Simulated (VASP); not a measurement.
# Ni5C2 in VASP: a series of runs

The runs below take Ni5C2 through single point, with LDA, PBE, PBE+D3(BJ).

Program: VASP 6.6.1. These are calculated values, not measurements. Logs are shortened: lines on timing, memory, paths and dates and some standing lists are left out, and cuts for length are marked.

**1. Starting point**

The cell holds a slab with vacuum, 7 atoms: a = 2.492 Å, b = 2.492 Å, c = 23.336 Å, α = 90.00°, β = 90.00°, γ = 120.00°.

The cell was built by a generator and needn't be a form met in nature.

**2. Single point, LDA, collinear spin, ferromagnetic start**

The input, INCAR:

```
SYSTEM = Ni5C2
PREC = Accurate ; ENCUT = 520
EDIFF = 1E-7 ; ISMEAR = -1
SIGMA = 0.05 ; LREAL = .FALSE.
LASPH = .TRUE. ; NELM = 100
ALGO = Normal ; ISIF = 2
LWAVE = .FALSE. ; LCHARG = .FALSE.
ISPIN = 2 ; MAGMOM = 1 1 1 1 1 0 0
LORBIT = 11 ; LMAXMIX = 4
GGA = CA ; NBANDS = 42
```

The input, KPOINTS:

```
Automatic mesh
0
G
  12 12 1
  0 0 0
```

The input, POSCAR:

```
Ni5C2
1.0
    2.4920000000      0.0000000000      0.0000000000
   -1.2460000000      2.1581353062      0.0000000000
    0.0000000000      0.0000000000     23.3360000000
Ni C
5 2
Direct
    0.0000000000      0.0000000000      0.2785395955
    0.3333333333      0.6666666667      0.3657010627
    0.6666666667      0.3333333333      0.4528625300
    0.0000000000      0.0000000000      0.5400239973
    0.3333333333      0.6666666667      0.6271854645
    0.3333333333      0.6666666667      0.7214604045
    0.6666666667      0.3333333333      0.7214604045
```

Potentials or basis: VASP PAW LDA potentials, release 64 (Ni, C).

On the command line:

```
$ cat potpaw_LDA.64/Ni/POTCAR potpaw_LDA.64/C/POTCAR > POTCAR
$ mpirun -np 1 vasp_std > vasp.out
```

OUTCAR:

```text
SYSTEM = Ni5C2
   PREC = Accurate
   ENCUT = 520
   EDIFF = 1E-7
   ISMEAR = -1
   LREAL = .FALSE.
   LASPH = .TRUE.
   NELM = 100
   ISIF = 2
   ISPIN = 2
   LORBIT = 11
   GGA = CA

 ion  position               nearest neighbor table
   1  0.000  0.000  0.279-   2 2.49   2 2.49   2 2.49
   2  0.333  0.667  0.366-   1 2.49   1 2.49   1 2.49   3 2.49   3 2.49   3 2.49
   3  0.667  0.333  0.453-   2 2.49   4 2.49   2 2.49   4 2.49   4 2.49   2 2.49
   4  0.000  0.000  0.540-   5 2.49   5 2.49   5 2.49   3 2.49   3 2.49   3 2.49
   5  0.333  0.667  0.627-   6 2.20   4 2.49   4 2.49   4 2.49
   6  0.333  0.667  0.721-   7 1.44   7 1.44   7 1.44   5 2.20
   7  0.667  0.333  0.721-   6 1.44   6 1.44   6 1.44

  LATTYP: Found a hexagonal cell.
 ALAT       =     2.4920000000
 C/A-ratio  =     9.3643659711

  Lattice vectors:

 A1 = (   2.4920000000,   0.0000000000,   0.0000000000)
 A2 = (  -1.2460000000,   2.1581353062,   0.0000000000)
 A3 = (   0.0000000000,   0.0000000000,  23.3360000000)

Analysis of symmetry for initial positions (statically):
=====================================================================
 Subroutine PRICEL returns:
 Original cell was already a primitive cell.

 Routine SETGRP: Setting up the symmetry group for a
 hexagonal supercell.

 Subroutine GETGRP returns: Found  6 space group operations
 (whereof  6 operations were pure point group operations)
 out of a pool of 24 trial point group operations.

The static configuration has the point symmetry C_3v.

Analysis of symmetry for dynamics (positions and initial velocities):
=====================================================================
 Subroutine PRICEL returns:
 Original cell was already a primitive cell.

 Routine SETGRP: Setting up the symmetry group for a
 hexagonal supercell.

 Subroutine GETGRP returns: Found  6 space group operations
 (whereof  6 operations were pure point group operations)
 out of a pool of 24 trial point group operations.

The dynamic configuration has the point symmetry C_3v.

Analysis of structural, dynamic, and magnetic symmetry:
=====================================================================
 Subroutine PRICEL returns:
 Original cell was already a primitive cell.

 Routine SETGRP: Setting up the symmetry group for a
 hexagonal supercell.

 Subroutine GETGRP returns: Found  6 space group operations
 (whereof  6 operations were pure point group operations)
 out of a pool of 24 trial point group operations.
[... 144 lines left out ...]

 Free energy of the ion-electron system (eV)
  ---------------------------------------------------
  ext. energy  EPLUGINS =         0.00000000
  ---------------------------------------------------
  free energy    TOTEN  =       -51.40532626 eV

  energy without entropy =      -51.31343147  energy(sigma->0) =      -51.35937887

 E-fermi :   2.6581     XC(G=0):  -7.9282

 val. band max:        2.6576199963   @ k =   0.3333   0.0833   0.0000
 cond. band min:       2.6670837104   @ k =   0.2500   0.0833   0.0000
 fundamental gap:      0.0094637142
 Fermi energy:         2.6581121200

 spin component 1

 k-point     1 :       0.0000    0.0000    0.0000
  band No.  band energies     occupation
      1     -17.4328      1.00000
      2      -6.8349      1.00000
      3      -5.8700      1.00000
      4      -4.8328      1.00000
      5      -3.4845      1.00000
      6      -2.3921      1.00000
[... 825 lines left out ...]
     40      10.9090      0.00000
     41      11.9745      0.00000
 Fermi energy:         2.6581121200

 spin component 2

 k-point     1 :       0.0000    0.0000    0.0000
  band No.  band energies     occupation
      1     -17.4211      1.00000
      2      -6.8129      1.00000
      3      -5.8334      1.00000
      4      -4.7923      1.00000
      5      -3.4150      1.00000
      6      -2.1988      1.00000
[... 825 lines left out ...]
     40      11.0945      0.00000
     41      12.1056      0.00000
 [bands above 41 left out]

------------------------ aborting loop because EDIFF is reached ----------------------------------------

  FORCE on cell =-STRESS in cart. coord.  units (eV):
  Direction    XX          YY          ZZ          XY          YZ          ZX
  --------------------------------------------------------------------------------------
  -------------------------------------------------------------------------------------
  Total       -7.5229728     -7.5229728     -6.6721708      0.0000000     -0.0000000      0.0000000
  in kB      -96.0388504    -96.0388504    -85.1774465      0.0000000     -0.0000000      0.0000000
  external PRESSURE =     -92.4183824 kB  Pullay stress =       0.0000000 kB

 VOLUME and BASIS-vectors are now :
 -----------------------------------------------------------------------------
  energy-cutoff  :      520.00
  volume of cell :      125.50
      direct lattice vectors                 reciprocal lattice vectors
     2.492000000  0.000000000  0.000000000     0.401284109  0.231681488  0.000000000
    -1.246000000  2.158135306  0.000000000     0.000000000  0.463362977  0.000000000
     0.000000000  0.000000000 23.336000000     0.000000000  0.000000000  0.042852245

 POSITION                                       TOTAL-FORCE (eV/Angst)
 -----------------------------------------------------------------------------------
      0.00000      0.00000      6.50000         0.000000      0.000000      0.736100
     -0.00000      1.43876      8.53400         0.000000     -0.000000     -0.116728
      1.24600      0.71938     10.56800        -0.000000      0.000000      0.028608
      0.00000      0.00000     12.60200         0.000000      0.000000      0.008509
     -0.00000      1.43876     14.63600        -0.000000      0.000000     -0.094339
     -0.00000      1.43876     16.83600         0.000000      0.000000     -0.379751
      1.24600      0.71938     16.83600         0.000000      0.000000     -0.182400
 -----------------------------------------------------------------------------------
    total drift:                                0.000000     -0.000000      0.000601

  FREE ENERGIE OF THE ION-ELECTRON SYSTEM (eV)
  ---------------------------------------------------
  free  energy   TOTEN  =       -51.4053262576 eV

  energy  without entropy=      -51.3134314731  energy(sigma->0) =      -51.35937887

 total charge

# of ion       s       p       d       tot
------------------------------------------
    1        0.487   0.374   8.317   9.178
    2        0.492   0.488   8.323   9.303
    3        0.496   0.491   8.323   9.310
    4        0.493   0.494   8.318   9.305
    5        0.465   0.448   8.392   9.304
    6        0.841   1.784   0.000   2.625
    7        0.846   1.753   0.000   2.599
--------------------------------------------------
tot          4.119   5.833  41.673  51.626

 magnetization (x)

# of ion       s       p       d       tot
------------------------------------------
    1       -0.005  -0.017   0.619   0.597
    2       -0.007  -0.018   0.649   0.624
    3       -0.005  -0.018   0.602   0.580
    4       -0.005  -0.015   0.580   0.559
    5       -0.004  -0.014   0.508   0.489
    6       -0.001  -0.011   0.000  -0.012
    7        0.001   0.022   0.000   0.023
--------------------------------------------------
tot         -0.025  -0.072   2.957   2.860
```

stdout:

```text
POSCAR found type information on POSCAR NiC
 POSCAR found :  2 types and       7 ions
 scaLAPACK will be used
 LDA part: xc-table for (Slater(with rela. corr.)+CA(PZ))
 , standard interpolation
 POSCAR, INCAR and KPOINTS ok, starting setup
 FFT: planning ... GRIDC
 FFT: planning ... GRID_SOFT
 FFT: planning ... GRID
 WAVECAR not read
 entering main loop
```

Wall time 5.8 min (1 thread of Intel Xeon 6975P-C (Granite Rapids), shared host); peak memory 0.3 GiB.

What came out:

| Property | Result |
| --- | --- |
| Free energy | -51.4053 eV |
| Largest force | 0.736 eV/Å |
| Band gap on the k mesh | none (metal or under the smearing width) |
| Net moment | 2.83 μB per cell |
| Site moments | Ni +0.60, +0.62, +0.58, +0.56, +0.49; C -0.01, +0.02 μB |
| Valence electrons inside the program's atomic spheres | Ni 9.18, 9.30, 9.31; C 2.62, 2.60 |

Forces on the atoms (eV/Å):
```
Ni   0.000  0.000  0.736
Ni   0.000  0.000 -0.117
Ni   0.000  0.000  0.029
Ni   0.000  0.000  0.009
Ni   0.000  0.000 -0.094
C    0.000  0.000 -0.380
C    0.000  0.000 -0.182
```

**3. Single point, PBE, collinear spin, ferromagnetic start**

INCAR: that of step 2 with these lines changed.

```diff
@@ -9,2 +9,2 @@
 LORBIT = 11 ; LMAXMIX = 4
-GGA = CA ; NBANDS = 42
+GGA = PE ; NBANDS = 42
```

KPOINTS is that of step 2.

POSCAR is that of step 2.

Potentials or basis: VASP PAW PBE potentials, release 64 (Ni, C).

On the command line:

```
$ cat potpaw_PBE.64/Ni/POTCAR potpaw_PBE.64/C/POTCAR > POTCAR
$ mpirun -np 1 vasp_std > vasp.out
```

Wall time 6.5 min (1 thread of Intel Xeon 6975P-C (Granite Rapids), shared host); peak memory 0.37 GiB.

It converged, with:

```
Free energy                                           : -44.4974 eV
Largest force                                         : 0.173 eV/Å
Band gap on the k mesh                                : none (metal or under the smearing width)
Net moment                                            : 3.33 μB per cell
Site moments                                          : Ni +0.71, +0.72, +0.68, +0.59; C -0.02, +0.03 μB
Valence electrons inside the program's atomic spheres : Ni 9.16, 9.29, 9.30; C 2.63, 2.60
```

Forces on the atoms (eV/Å):
```
Ni   0.000  0.000  0.173
Ni   0.000  0.000 -0.126
Ni   0.000  0.000  0.014
Ni   0.000  0.000  0.031
Ni   0.000  0.000 -0.014
C    0.000  0.000 -0.068
C    0.000  0.000 -0.010
```

Levels at points of the mesh, in eV from the Fermi level:
Spin up:
| k point | band 27 | band 28 | band 29 | band 30 | band 31 | band 32 | band 33 | band 34 | band 35 | band 36 |
| --- | --- | --- | --- | --- | --- | --- | --- | --- | --- | --- |
| (0.00, 0.00, 0.00) | -1.27 | -1.06 | -1.06 | -0.80 | -0.80 | -0.67 | -0.67 | -0.14 | 2.07 | 3.76 |
| (0.50, 0.00, 0.00) | -0.56 | -0.47 | -0.43 | -0.10 | 0.93 | 1.83 | 2.36 | 2.56 | 3.11 | 5.92 |
Spin down:
| k point | band 24 | band 25 | band 26 | band 27 | band 28 | band 29 |
| --- | --- | --- | --- | --- | --- | --- |
| (0.00, 0.00, 0.00) | -0.69 | -0.69 | -0.63 | -0.63 | -0.42 | -0.42 |
| (0.50, 0.00, 0.00) | 0.07 | 0.17 | 0.21 | 0.28 | 0.34 | 0.36 |

**4. Single point, PBE+D3(BJ), collinear spin, ferromagnetic start**

INCAR: that of step 3 with these lines changed.

```diff
@@ -9,2 +9,3 @@
 LORBIT = 11 ; LMAXMIX = 4
-GGA = PE ; NBANDS = 42
+GGA = PE ; IVDW = 12
+NBANDS = 42
```

KPOINTS is that of step 3.

POSCAR is that of step 3.

Potentials or basis: VASP PAW PBE potentials, release 64 (Ni, C).

On the command line:

```
$ cat potpaw_PBE.64/Ni/POTCAR potpaw_PBE.64/C/POTCAR > POTCAR
$ mpirun -np 1 vasp_std > vasp.out
```

OUTCAR:

```text
SYSTEM = Ni5C2
   PREC = Accurate
   ENCUT = 520
   EDIFF = 1E-7
   ISMEAR = -1
   LREAL = .FALSE.
   LASPH = .TRUE.
   NELM = 100
   ISIF = 2
   ISPIN = 2
   LORBIT = 11
   GGA = PE
   IVDW = 12
 IVDW          = 12

 ion  position               nearest neighbor table
   1  0.000  0.000  0.279-   2 2.49   2 2.49   2 2.49
   2  0.333  0.667  0.366-   1 2.49   1 2.49   1 2.49   3 2.49   3 2.49   3 2.49
   3  0.667  0.333  0.453-   2 2.49   4 2.49   2 2.49   4 2.49   4 2.49   2 2.49
   4  0.000  0.000  0.540-   5 2.49   5 2.49   5 2.49   3 2.49   3 2.49   3 2.49
   5  0.333  0.667  0.627-   6 2.20   4 2.49   4 2.49   4 2.49
   6  0.333  0.667  0.721-   7 1.44   7 1.44   7 1.44   5 2.20
   7  0.667  0.333  0.721-   6 1.44   6 1.44   6 1.44

[... 1914 lines left out ...]
     -0.00000      1.43876      8.53400         0.000000      0.000000     -0.004893
      1.24600      0.71938     10.56800         0.000000     -0.000000      0.021350
      0.00000      0.00000     12.60200        -0.000000     -0.000000     -0.006666
     -0.00000      1.43876     14.63600        -0.000000     -0.000000     -0.181193
     -0.00000      1.43876     16.83600        -0.000000     -0.000000     -0.111694
      1.24600      0.71938     16.83600        -0.000000     -0.000000      0.031974
 -----------------------------------------------------------------------------------
    total drift:                                0.000001     -0.000001      0.001114

  FREE ENERGIE OF THE ION-ELECTRON SYSTEM (eV)
  ---------------------------------------------------
  free  energy   TOTEN  =       -46.7217367748 eV

  energy  without entropy=      -46.6417878350  energy(sigma->0) =      -46.68176230

 total charge

# of ion       s       p       d       tot
------------------------------------------
    1        0.488   0.379   8.298   9.165
    2        0.492   0.492   8.307   9.291
    3        0.497   0.495   8.306   9.299
    4        0.493   0.499   8.302   9.293
    5        0.466   0.450   8.372   9.288
    6        0.850   1.782   0.000   2.633
    7        0.856   1.749   0.000   2.604
--------------------------------------------------
tot          4.142   5.847  41.584  51.573

 magnetization (x)

# of ion       s       p       d       tot
------------------------------------------
    1       -0.003  -0.021   0.735   0.711
    2       -0.006  -0.025   0.750   0.719
    3       -0.004  -0.024   0.707   0.679
    4       -0.006  -0.020   0.702   0.676
    5       -0.003  -0.020   0.609   0.586
    6       -0.001  -0.016   0.000  -0.017
    7        0.002   0.027   0.000   0.030
--------------------------------------------------
tot         -0.021  -0.099   3.503   3.383
```

stdout:

```text
POSCAR found type information on POSCAR NiC
 POSCAR found :  2 types and       7 ions
 scaLAPACK will be used
 LDA part: xc-table for (Slater+PW92), standard interpolation
 POSCAR, INCAR and KPOINTS ok, starting setup
 FFT: planning ... GRIDC
 FFT: planning ... GRID_SOFT
 FFT: planning ... GRID
 WAVECAR not read
 entering main loop
```

It took 6.6 min on 1 thread of Intel Xeon 6975P-C (Granite Rapids), shared host; peak memory 0.36 GiB.

Results:

| Property | Result |
| --- | --- |
| Free energy | -46.7217 eV |
| Largest force | 0.251 eV/Å |
| Band gap on the k mesh | none (metal or under the smearing width) |
| Net moment | 3.33 μB per cell |
| Site moments | Ni +0.71, +0.72, +0.68, +0.59; C -0.02, +0.03 μB |
| Valence electrons inside the program's atomic spheres | Ni 9.16, 9.29, 9.30; C 2.63, 2.60 |
| Dispersion energy per atom | -0.318 eV |

Forces in eV/Å, atoms in the order of the input:
```
Ni   0.000  0.000  0.251
Ni   0.000  0.000 -0.005
Ni   0.000  0.000  0.021
Ni   0.000  0.000 -0.007
Ni   0.000  0.000 -0.181
C    0.000  0.000 -0.112
C    0.000  0.000  0.032
```

**5. The runs side by side**

| level | potentials or basis | gap on the mesh (eV) | moment (μB) | largest force (eV/Å) |
| --- | --- | --- | --- | --- |
| LDA | VASP PAW LDA potentials, release 64 (Ni, C) | none | 2.83 | 0.74 |
| PBE | VASP PAW PBE potentials, release 64 (Ni, C) | none | 3.33 | 0.17 |
| PBE+D3(BJ) | VASP PAW PBE potentials, release 64 (Ni, C) | none | 3.33 | 0.25 |

Alike in all rows: task single point; spin collinear, ferromagnetic start; cell as given; k mesh 12 × 12 × 1; cutoff (eV) 520; smearing fermi-dirac 0.05 eV.

Absolute energies hang on the potentials; compare differences alone.
